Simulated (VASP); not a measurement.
Computed with PBE GGA, VASP's PBE PAW potentials (set 64) (plane waves; VASP).

The input files of a VASP run:

### KPOINTS
```
Automatic mesh
0
G
14 14 14
0 0 0
```

**POSCAR**
```
Sn
1
   -2.7478276274     2.7478276274     1.4844358169
    2.7478276274    -2.7478276274     1.4844358169
    2.7478276274     2.7478276274    -1.4844358169
Sn
2
Direct
  0.2500000000   0.7500000000   0.5000000000
  0.0000000000   1.0000000000   1.0000000000
```

INCAR:
```
ALGO=Normal
EDIFF=1E-6
EDIFFG=-0.02
ENCUT=500
GGA=PE
IBRION=2
ISIF=3
ISMEAR=1
LASPH=T
LCHARG=F
LMAXMIX=4
LREAL=F
LWAVE=F
NELM=100
NSW=40
PREC=Accurate
PSTRESS=200
SIGMA=0.1
SYSTEM=Sn
```

POTCAR, in this order: Sn_d (PBE.64 set). Program: vasp_std.

Unless said otherwise, spin-orbit coupling is left out, though it shifts the bands of the heavy elements here.

**Question.** Estimate the energy per atom (σ→0, without the pressure–volume term) and band gap (on the k-mesh).

**Answer.** 
```
Property                                                     Value
------------------------  ----------------------------------------
energy per atom (σ→0)                               -3.505 eV/atom
band gap (on the k-mesh)  none (metal, semimetal or under 0.01 eV)
```

OSZICAR:
```
...
   4 F= -.14161696E+01 E0= -.14162439E+01  d E =-.521585E-04
       N       E                     dE             d eps       ncg     rms          rms(c)
DAV:   1    -0.701080052905E+01   -0.48221E-02   -0.16231E-02 10424   0.145E+00    0.127E-01
DAV:   2    -0.701037076429E+01    0.42976E-03   -0.87564E-04 11008   0.530E-01    0.733E-02
DAV:   3    -0.701017680650E+01    0.19396E-03   -0.51852E-04 11452   0.379E-01    0.131E-02
DAV:   4    -0.701017473834E+01    0.20682E-05   -0.73955E-05 10140   0.125E-01    0.599E-03
DAV:   5    -0.701017380200E+01    0.93635E-06   -0.17798E-06  6620   0.288E-02
   5 F= -.14161930E+01 E0= -.14162289E+01  d E =-.233285E-04
```

The compound is Sn in the beta structure. This run relaxes it under an external pressure of 20 GPa. The starting cell was already close to relaxed at this pressure, and the volume ends at 22.41 Å³/atom. F and E0 in the OSZICAR include the pressure–volume term, while the energies in the DAV lines don't. Symmetry was kept, so distortions that lower it aren't found.
